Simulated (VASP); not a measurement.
# CdPd (P4/mmm) in VASP: further runs

Runs on CdPd. Level: r2SCAN. Tasks: single point.

Program: VASP 6.6.1. These are calculated values, not measurements. Logs are shortened: lines on timing, memory, paths and dates and some standing lists are left out, and cuts for length are marked.

### Step 1. The cell of the first run

Symmetry: P4/mmm, No. 123, tetragonal system. Conventional cell: a = 3.006 Å, b = 3.006 Å, c = 3.740 Å, α = 90.00°, β = 90.00°, γ = 90.00°. Within 3.8 Å of Cd (site symmetry 4/mmm) lie 8 Pd at 2.83 Å and 6 Cd at 3.01 to 3.74 Å. Within 3.8 Å of Pd (site symmetry 4/mmm) lie 8 Cd at 2.83 Å and 6 Pd at 3.01 to 3.74 Å.

### Step 2. Single point, r2SCAN

POSCAR

```
CdPd
1.0
    3.0064308653      0.0000000000      0.0000000000
    0.0000000000      3.0064308653      0.0000000000
    0.0000000000      0.0000000000      3.7397803557
Cd Pd
1 1
Direct
    0.0000000000      0.0000000000      0.0000000000
    0.5000000000      0.5000000000      0.5000000000
```

INCAR.step1

```
  PREC = Accurate
  ENCUT = 520
  ISMEAR = 1
  SIGMA = 0.1
  LREAL = F
  LASPH = T
  NELM = 80
  NBANDS = 18
  GGA = PE
  ALGO = Normal
  EDIFF = 1E-4
  LWAVE = T
  LCHARG = F
```

INCAR.step2

```
  PREC = Accurate
  ENCUT = 520
  EDIFF = 1E-6
  ISMEAR = 1
  SIGMA = 0.1
  LREAL = F
  LASPH = T
  NELM = 80
  ALGO = Normal
  ISIF = 2
  LWAVE = F
  LCHARG = F
  METAGGA = R2SCAN
  LMIXTAU = T
  NBANDS = 18
  ISTART = 1
```

KPOINTS

```
Automatic mesh
0
Gamma
  7 7 6
```

Potentials or basis: VASP PAW PBE potentials, release 64 (Cd, Pd).

Run with:

```bash
> cat potpaw_PBE.64/Cd/POTCAR potpaw_PBE.64/Pd/POTCAR > POTCAR
> cp INCAR.step1 INCAR
> mpirun -np 1 vasp_std > vasp.out
> cp INCAR.step2 INCAR
> mpirun -np 1 vasp_std > vasp.out
```

OUTCAR:

```text
PREC = Accurate
   ENCUT = 520
   EDIFF = 1E-6
   ISMEAR = 1
   LREAL = F
   LASPH = T
   NELM = 80
   ISIF = 2
   METAGGA = R2SCAN
   ISTART = 1

 ion  position               nearest neighbor table
   1  0.000  0.000  0.000-   2 2.83   2 2.83   2 2.83   2 2.83   2 2.83   2 2.83   2 2.83   2 2.83

   2  0.500  0.500  0.500-   1 2.83   1 2.83   1 2.83   1 2.83   1 2.83   1 2.83   1 2.83   1 2.83

  LATTYP: Found a simple tetragonal cell.
 ALAT       =     3.0064308653
 C/A-ratio  =     1.2439269430

  Lattice vectors:

 A1 = (   3.0064308653,   0.0000000000,   0.0000000000)
 A2 = (   0.0000000000,   3.0064308653,   0.0000000000)
 A3 = (   0.0000000000,   0.0000000000,   3.7397803557)

Analysis of symmetry for initial positions (statically):
=====================================================================
 Subroutine PRICEL returns:
 Original cell was already a primitive cell.

 Routine SETGRP: Setting up the symmetry group for a
 simple tetragonal supercell.

 Subroutine GETGRP returns: Found 16 space group operations
 (whereof 16 operations were pure point group operations)
 out of a pool of 16 trial point group operations.

The static configuration has the point symmetry D_4h.

Analysis of symmetry for dynamics (positions and initial velocities):
=====================================================================
 Subroutine PRICEL returns:
 Original cell was already a primitive cell.

 Routine SETGRP: Setting up the symmetry group for a
 simple tetragonal supercell.

 Subroutine GETGRP returns: Found 16 space group operations
 (whereof 16 operations were pure point group operations)
 out of a pool of 16 trial point group operations.

The dynamic configuration has the point symmetry D_4h.

 Subroutine INISYM returns: Found 16 space group operations
 (whereof 16 operations are pure point group operations),
 and found     1 'primitive' translations

----------------------------------------------------------------------------------------

                                     Primitive cell

  volume of cell :      33.8025

  direct lattice vectors                    reciprocal lattice vectors
     3.006430865  0.000000000  0.000000000     0.332620321  0.000000000  0.000000000
     0.000000000  3.006430865  0.000000000     0.000000000  0.332620321  0.000000000
     0.000000000  0.000000000  3.739780356     0.000000000  0.000000000  0.267395383

  length of vectors
     3.006430865  3.006430865  3.739780356     0.332620321  0.332620321  0.267395383

  position of ions in fractional coordinates (direct lattice)
     0.000000000  0.000000000  0.000000000
     0.500000000  0.500000000  0.500000000

  ion indices of the primitive-cell ions
   primitive index   ion index
                 1           1
                 2           2

----------------------------------------------------------------------------------------

 KPOINTS: Automatic mesh

Automatic generation of k-mesh.
 Grid dimensions read from file:
 generate k-points for:    7    7    6

 Generating k-lattice:

  Cartesian coordinates                     Fractional coordinates (reciprocal lattice)
     0.047517189  0.000000000  0.000000000     0.142857143  0.000000000  0.000000000
     0.000000000  0.047517189  0.000000000     0.000000000  0.142857143  0.000000000
     0.000000000  0.000000000  0.044565897     0.000000000  0.000000000  0.166666667

  Length of vectors
     0.047517189  0.047517189  0.044565897

  Shift w.r.t. Gamma in fractional coordinates (k-lattice)
     0.000000000  0.000000000  0.000000000

 Subroutine IBZKPT returns following result:
 ===========================================

 Found     40 irreducible k-points:

 Following reciprocal coordinates:
            Coordinates               Weight
  0.000000  0.000000  0.000000      1.000000
  0.142857  0.000000  0.000000      4.000000
  0.285714  0.000000  0.000000      4.000000
  0.428571  0.000000  0.000000      4.000000
  0.142857  0.142857  0.000000      4.000000
  0.285714  0.142857  0.000000      8.000000
[... 16 lines left out ...]
  0.285714  0.000000  0.333333      8.000000
  0.428571  0.000000  0.333333      8.000000
 [... further k-points ...]
   k-points           NKPTS =     40   k-points in BZ     NKDIM =     40   number of bands    NBANDS=     18
   number of dos      NEDOS =    301   number of ions     NIONS =      2
   total plane-waves  NPLWV =  16128
   dimension x,y,z NGX =    24 NGY =   24 NGZ =   28
   dimension x,y,z NGXF=    48 NGYF=   48 NGZF=   56
   ions per type =               1   1
   NGX,Y,Z   is equivalent  to a cutoff of  13.27, 13.27, 12.45 a.u.
   NGXF,Y,Z  is equivalent  to a cutoff of  26.54, 26.54, 24.89 a.u.
 SYSTEM =  unknown system
   PREC   = accura    normal or accurate (medium, high low for compatibility)
   ISTART =      1    job   : 0-new  1-cont  2-samecut
   ICHARG =      0    charge: 1-file 2-atom 10-const
   ISPIN  =      1    spin polarized calculation?
   LNONCOLLINEAR =      F non collinear calculations
   LSORBIT =      F    spin-orbit coupling
   LASPH  =      T    aspherical Exc in radial PAW
   ENCUT  =  520.0 eV  38.22 Ry    6.18 a.u.   5.59  5.59  6.95*2*pi/ulx,y,z
   NELM   =     80;   NELMIN=  2; NELMDL=  0     # of ELM steps
   EDIFF  = 0.1E-05   stopping-criterion for ELM
   LREAL  =      F    real-space projection
[... 7 lines left out ...]
   TEBEG  =    0.0;   TEEND  =   0.0 temperature during run
   PSTRESS=    0.0 pullay stress
   NELECT =      22.0000    total number of electrons
   NUPDOWN=      -1.0000    fix difference up-down
   EMIN   =  10.00;   EMAX   =-10.00  energy-range for DOS
   EFERMI =   0.00;   METHOD = LEGACY
   ISMEAR =     1;   SIGMA  =   0.10  broadening in eV -4-tet -1-fermi 0-gaus
   EFERMI_NEDOS =   21; number of points for ismear=-14 and -15
   IALGO  =     38    algorithm
   IMIX   =      4    mixing-type and parameters
     AMIX     =   0.40;   BMIX     =  1.00
     AMIX_MAG =   1.60;   BMIX_MAG =  1.00
  volume/ion in A,a.u.               =      16.90       114.06
  Fermi-wavevector in a.u.,A,eV,Ry     =   1.418729  2.681010 27.385710  2.012793
  Thomas-Fermi vector in A             =   2.539824
   LORBIT       =      0    0 simple, 1 ext, 2 COOP (PROOUT), +10 PAW based schemes
   METAGGA = R2SCAN    functional components
   LHFCALC =     F    Hartree Fock is set to
   AEXX    =    0.0000 exact exchange contribution
   IVDW    =     0    specifies the selected vdW correction
   LEPSILON=     F    determine dielectric tensor
   LRPA    =     F    only Hartree local field effects (RPA)
 non-spin polarized calculation
 Methfessel and Paxton  Order N= 1 SIGMA  =   0.10
  energy-cutoff  :      520.00
  volume of cell :       33.80
 maximum number of plane-waves:       927
 NGX is ok and might be reduce to    24
   NGX = 11   NGY = 11   NGZ = 13

 number of electron      22.0000003 magnetization

 Free energy of the ion-electron system (eV)
  ---------------------------------------------------
  ext. energy  EPLUGINS =         0.00000000
  ---------------------------------------------------
  free energy    TOTEN  =       -43.93673139 eV

  energy without entropy =      -43.93676772  energy(sigma->0) =      -43.93674350

 E-fermi :   6.4111     XC(G=0): -13.2294

 val. band max:        6.3825216115   @ k =   0.2857   0.2857   0.5000
 cond. band min:       6.4387481035   @ k =   0.4286   0.1429   0.5000
 fundamental gap:      0.0562264920
 Fermi energy:         6.4110896361

 k-point     1 :       0.0000    0.0000    0.0000
  band No.  band energies     occupation
      1      -3.7371      2.00000
      2      -3.5089      2.00000
      3      -2.6352      2.00000
      4      -2.6352      2.00000
      5      -2.5721      2.00000
      6      -2.3817      2.00000
[... 10 lines left out ...]
     17      21.9567      0.00000
     18      23.0488      0.00000

 k-point     2 :       0.1429    0.0000    0.0000
  band No.  band energies     occupation
      1      -3.6331      2.00000
      2      -3.3575      2.00000
      3      -2.7241      2.00000
      4      -2.6053      2.00000
      5      -2.4563      2.00000
      6      -2.1916      2.00000
[... 10 lines left out ...]
     17      23.0124      0.00000
     18      24.1663      0.00000

 k-point     3 :       0.2857    0.0000    0.0000
  band No.  band energies     occupation
      1      -3.4788      2.00000
      2      -2.9940      2.00000
      3      -2.9177      2.00000
      4      -2.6196      2.00000
      5      -2.5370      2.00000
      6      -1.0056      2.00000
[... 10 lines left out ...]
     17      21.1744      0.00000
     18      22.1941      0.00000

 k-point     4 :       0.4286    0.0000    0.0000
  band No.  band energies     occupation
      1      -3.3716      2.00000
      2      -3.0674      2.00000
      3      -2.7468      2.00000
      4      -2.7165      2.00000
      5      -2.4808      2.00000
      6       0.7266      2.00000
[... 375 lines left out ...]
      4      -2.6094      2.00000
      5      -2.4494      2.00000
      6      -0.6875      2.00000
[... 10 lines left out ...]
     17      21.9302      0.00000
     18      23.3754      0.00000

 k-point    23 :       0.2857    0.0000    0.3333
  band No.  band energies     occupation
      1      -3.4606      2.00000
      2      -3.1569      2.00000
      3      -2.7463      2.00000
      4      -2.6860      2.00000
      5      -2.5917      2.00000
      6       0.2559      2.00000
[... 10 lines left out ...]
     17      22.4574      0.00000
     18      22.7787      0.00000

 k-point    24 :       0.4286    0.0000    0.3333
  band No.  band energies     occupation
      1      -3.4056      2.00000
      2      -3.3888      2.00000
      3      -2.8310      2.00000
      4      -2.6151      2.00000
      5      -2.4648      2.00000
      6       1.3052      2.00000
[... 10 lines left out ...]
     17      21.8204      0.00000
     18      23.6914      0.00000

 [... further k-points ...]

------------------------ aborting loop because EDIFF is reached ----------------------------------------

  FORCE on cell =-STRESS in cart. coord.  units (eV):
  Direction    XX          YY          ZZ          XY          YZ          ZX
  --------------------------------------------------------------------------------------
  -------------------------------------------------------------------------------------
  Total        0.2274628      0.2274628      0.2910239      0.0000000      0.0000000      0.0000000
  in kB       10.7813343     10.7813343     13.7940140      0.0000000      0.0000000      0.0000000
  external PRESSURE =      11.7855609 kB  Pullay stress =       0.0000000 kB

 VOLUME and BASIS-vectors are now :
 -----------------------------------------------------------------------------
  energy-cutoff  :      520.00
  volume of cell :       33.80
      direct lattice vectors                 reciprocal lattice vectors
     3.006430865  0.000000000  0.000000000     0.332620321  0.000000000  0.000000000
     0.000000000  3.006430865  0.000000000     0.000000000  0.332620321  0.000000000
     0.000000000  0.000000000  3.739780356     0.000000000  0.000000000  0.267395383

 POSITION                                       TOTAL-FORCE (eV/Angst)
 -----------------------------------------------------------------------------------
      0.00000      0.00000      0.00000         0.000000      0.000000      0.000000
      1.50322      1.50322      1.86989         0.000000      0.000000      0.000000
 -----------------------------------------------------------------------------------
    total drift:                                0.000000      0.000000     -0.000000

  FREE ENERGIE OF THE ION-ELECTRON SYSTEM (eV)
  ---------------------------------------------------
  free  energy   TOTEN  =       -43.9367313935 eV

  energy  without entropy=      -43.9367677245  energy(sigma->0) =      -43.93674350
```

Run time: 47 s. Hardware: 1 thread of AMD EPYC 9R45 (Zen 5), shared host; peak memory 0.13 GiB.

What came out:

| Quantity | Value |
| --- | --- |
| Free energy | -43.9367 eV |
| Pressure | 1.2 GPa |
| Band gap on the k mesh | zero (bands 11 and 12 overlap by 5.02 eV) |

Caveat: the PAW data sets were made with another functional, which shifts forces and pressure a little.

### Step 3. Single point, r2SCAN

POSCAR

```
CdPd
1.0
    3.0255871307      0.0000000000      0.0000000000
    0.0000000000      3.0255871307      0.0000000000
    0.0000000000      0.0000000000      3.6930972470
Cd Pd
1 1
Direct
    0.0000000000      0.0000000000      0.0000000000
    0.5000000000      0.5000000000      0.5000000000
```

INCAR.step1

```
SYSTEM = CdPd
PREC     = Accurate       ! precision mode
ENCUT    = 520            ! plane-wave cutoff, eV
ISMEAR   = 1              ! smearing method
SIGMA    = 0.1            ! smearing width, eV
LREAL    = .FALSE.        ! projectors in reciprocal space
LASPH    = .TRUE.         ! aspherical terms in the spheres
NELM     = 100            ! most SCF steps
NBANDS   = 18             ! bands
GGA      = PE             ! functional
ALGO     = Normal         ! electronic algorithm
EDIFF    = 1E-4           ! SCF threshold, eV
LWAVE    = .TRUE.         ! write WAVECAR
LCHARG   = .FALSE.        ! write CHGCAR
```

INCAR.step2

```
SYSTEM = CdPd
PREC     = Accurate       ! precision mode
ENCUT    = 520            ! plane-wave cutoff, eV
EDIFF    = 1E-6           ! SCF threshold, eV
ISMEAR   = 1              ! smearing method
SIGMA    = 0.1            ! smearing width, eV
LREAL    = .FALSE.        ! projectors in reciprocal space
LASPH    = .TRUE.         ! aspherical terms in the spheres
NELM     = 100            ! most SCF steps
ALGO     = Normal         ! electronic algorithm
ISIF     = 2              ! what is computed and relaxed
LWAVE    = .FALSE.        ! write WAVECAR
LCHARG   = .FALSE.        ! write CHGCAR
METAGGA  = R2SCAN         ! meta-GGA
LMIXTAU  = .TRUE.       
NBANDS   = 18             ! bands
ISTART   = 1
```

KPOINTS

```
regular mesh
0
G
  8 8 6
  0 0 0
```

Potentials or basis: VASP PAW PBE potentials, release 64 (Cd, Pd).

Run with:

```bash
> cat potpaw_PBE.64/Cd/POTCAR potpaw_PBE.64/Pd/POTCAR > POTCAR
> cp INCAR.step1 INCAR
> mpirun -np 1 vasp_std > vasp.out
> cp INCAR.step2 INCAR
> mpirun -np 1 vasp_std > vasp.out
```

It took 62 s on 1 thread of AMD EPYC 9R45 (Zen 5), shared host; peak memory 0.15 GiB.

It converged, with:

| Property | Result |
| --- | --- |
| Free energy | -43.9459 eV |
| Pressure | 1.2 GPa |
| Band gap on the k mesh | zero (bands 11 and 12 overlap by 5.92 eV) |

Stress tensor (GPa, compression positive):
```
1.10 0.00 0.00
0.00 1.10 0.00
0.00 0.00 1.34
```

Levels at points of the mesh, in eV from the Fermi level:
```
           k point  band 7  band 8  band 9  band 10  band 11  band 12  band 13  band 14  band 15  band 16
(0.00, 0.00, 0.00)   -3.58   -3.22   -1.74    -1.74    -1.44     3.17     8.93     8.93     9.31    15.22
(0.50, 0.00, 0.00)   -3.48   -3.47   -3.28    -2.43    -1.93     0.40    10.42    10.48    10.77    12.21
(0.50, 0.50, 0.00)   -2.24   -2.24   -2.22    -0.76     0.27     0.27     5.17     5.83    10.96    11.95
(0.00, 0.00, 0.50)   -5.38   -3.80   -2.36    -2.36    -1.79    -1.52    13.60    13.60    14.22    14.46
(0.50, 0.00, 0.50)   -3.22   -1.99   -1.76    -1.48    -1.19    -0.53     3.40     3.98    14.90    15.30
(0.50, 0.50, 0.50)   -4.07   -4.07   -1.67    -0.75     4.33     5.89     5.89     5.95     5.95     6.43
```

Caveat: the PAW data sets were made with another functional, which shifts forces and pressure a little.

The gap in the log of VASP goes by the Fermi energy; the results here count the filled bands.